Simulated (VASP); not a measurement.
VASP runs on Tb (space group P6_3/mmc) share one base input (PBEsol GGA, plane waves, VASP's PBE PAW potentials (set 64)) and change the settings named in each case.

**INCAR**
```
# general
SYSTEM  = Tb
PREC    = Accurate
ENCUT   = 300
LREAL   = F
LASPH   = T

# electronic loop
EDIFF   = 1E-6
NELM    = 100
ALGO    = Normal
LMAXMIX = 6

# smearing
ISMEAR  = 0
SIGMA   = 0.2

# functional
GGA     = PS

# spin
ISPIN   = 2

# ions
ISIF    = 2

# output
LWAVE   = F
LCHARG  = F
LORBIT  = 11
```

File POSCAR:
```
Tb
1
    3.6842320000     0.0000000000     0.0000000000
   -1.8421160000     3.1906380000     0.0000000000
    0.0000000000     0.0000000000     5.6193550000
Tb
2
Direct
  0.3333330000   0.6666670000   0.2500000000
  0.6666670000   0.3333330000   0.7500000000
```

KPOINTS:
```
Automatic mesh
0
Gamma
10 10 6
0 0 0
```

POTCAR, in this order: Tb (PBE.64 set). Program: vasp_std. The INCAR's line for the spin-polarised start is left out here.

```csv
change,E(σ→0) (eV/atom),pressure (GPa),moment (μB/cell),−TS (eV/cell)
base run,-9.7350,-2.85,12.02,-0.3016
ENCUT = 240,-9.5995,-13.47,12.10,-0.2988
SIGMA = 0.1,-9.7352,-3.05,11.90,-0.0737
SIGMA = 0.3,-9.7417,-2.63,12.12,-0.6397
NBANDS = 51,-9.7349,-2.30,12.03,-0.3021
start at 0.3 μB per atom (not converged; too few bands),-8.9403,2.04,8.00,-0.2927
ISYM = 0,-9.7350,-2.54,12.02,-0.3016
```
 Energies of different potentials or functionals have different zeros.  The base run starts ferromagnetic, with 6 μB on each atom. The 4f electrons are in the valence without a Hubbard U, so 4f bands lie at the Fermi level, which is unphysical for Tb and makes −TS large.

The start at 0.3 μB per atom had only 23 bands, with the highest partly filled. Its moment of 8.00 μB is set by that limit and is no second magnetic state. The pressures aren't converged with the cutoff, as the row at 240 eV shows, and shifts of a few tenths of a GPa at equal energy (ISYM = 0) are numerical scatter.

Left out are runs that ran out of time, are held back, or changed the cell or the kind of run, fixed moments of cells without a moment, rows past the twelfth, gaps on odd meshes, pressures of charged cells and columns that move by less than the noise.

The structure comes from a computed database's Tb entry; how it stands against other phases isn't given here. The cell was not relaxed at this level, its lattice was scaled by up to 2.5 %.
